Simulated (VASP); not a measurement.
Method: LDA (Ceperley-Alder, Perdew-Zunger), VASP's LDA PAW potentials (set 64) (plane waves; VASP).

A VASP calculation is set up with these files.

**POSCAR**
```
Cu2Se
1
    0.0000000000     2.8268027184     2.8268027184
    2.8268027184     0.0000000000     2.8268027184
    2.8268027184     2.8268027184     0.0000000000
Cu Se
2 1
Direct
  0.7500000000   0.7500000000   0.7500000000
  0.2500000000   0.2500000000   0.2500000000
  0.0000000000   0.0000000000   0.0000000000
```

File KPOINTS:
```
Regular mesh
0
G
9 9 9
```

INCAR:
```
SIGMA = 0.1
ISIF = 3   # ions, shape and volume
ENCUT = 530
LREAL = .FALSE.
NSW = 1   # most ionic steps
EDIFF = 1E-7   # SCF stop (eV)
LASPH = .TRUE.
NELM = 100
ALGO = Normal   # blocked Davidson
LCHARG = .FALSE.
SYSTEM = Cu2Se
ISMEAR = 1
LMAXMIX = 4   # l cut-off of mixed one-centre charges
LWAVE = .FALSE.
IBRION = 6
PREC = Accurate
POTIM = 0.015
NFREE = 2
```

POTCAR, in this order: Cu Se (LDA.64 set). Program: vasp_std.

Output

**OUTCAR**
```


   1 f  =    3.413543 THz    21.447921 2PiTHz  113.863525 cm-1    14.117272 meV

   2 f  =    3.413543 THz    21.447921 2PiTHz  113.863525 cm-1    14.117272 meV

   3 f  =    3.413543 THz    21.447921 2PiTHz  113.863525 cm-1    14.117272 meV

   4 f  =    3.162434 THz    19.870157 2PiTHz  105.487433 cm-1    13.078769 meV

   5 f  =    3.162434 THz    19.870157 2PiTHz  105.487433 cm-1    13.078769 meV

   6 f  =    3.162434 THz    19.870157 2PiTHz  105.487433 cm-1    13.078769 meV

   7 f/i=    0.013687 THz     0.085996 2PiTHz    0.456537 cm-1     0.056603 meV

   8 f/i=    0.013687 THz     0.085996 2PiTHz    0.456537 cm-1     0.056603 meV

   9 f/i=    0.013687 THz     0.085996 2PiTHz    0.456537 cm-1     0.056603 meV

 ELASTIC MODULI CONTR FROM IONIC RELAXATION (kBar)
 Direction    XX          YY          ZZ          XY          YZ          ZX
 --------------------------------------------------------------------------------
 XX          -0.0000      0.0000      0.0000      0.0000     -0.0000     -0.0000
 YY           0.0000     -0.0000     -0.0000      0.0000      0.0000     -0.0000
 ZZ           0.0000     -0.0000     -0.0000     -0.0000      0.0000     -0.0000
 XY           0.0000      0.0000     -0.0000   -553.9203      0.0000      0.0000
 YZ          -0.0000      0.0000      0.0000      0.0000   -553.9203     -0.0000
 ZX          -0.0000     -0.0000     -0.0000      0.0000     -0.0000   -553.9203
 --------------------------------------------------------------------------------

 TOTAL ELASTIC MODULI (kBar)
 Direction    XX          YY          ZZ          XY          YZ          ZX
 --------------------------------------------------------------------------------
 XX        1157.3897   1126.1258   1126.1258     -0.0000     -0.0000     -0.0000
 YY        1126.1258   1157.3897   1126.1258     -0.0000     -0.0000     -0.0000
 ZZ        1126.1258   1126.1258   1157.3897     -0.0000      0.0000      0.0000
 XY          -0.0000     -0.0000     -0.0000    129.1520      0.0000      0.0000
 YZ          -0.0000     -0.0000      0.0000      0.0000    129.1520     -0.0000
 ZX          -0.0000     -0.0000      0.0000      0.0000     -0.0000    129.1520
 --------------------------------------------------------------------------------
```
(Selected blocks of OUTCAR.)

Finite-difference elastic constants of metals are sensitive to mesh and smearing; shear constants can be off by tens of GPa.

The structure comes from a computed database's Cu2Se entry (Fm-3m); how it stands against other phases isn't given here. It was relaxed first, which changed the volume by -7 %.
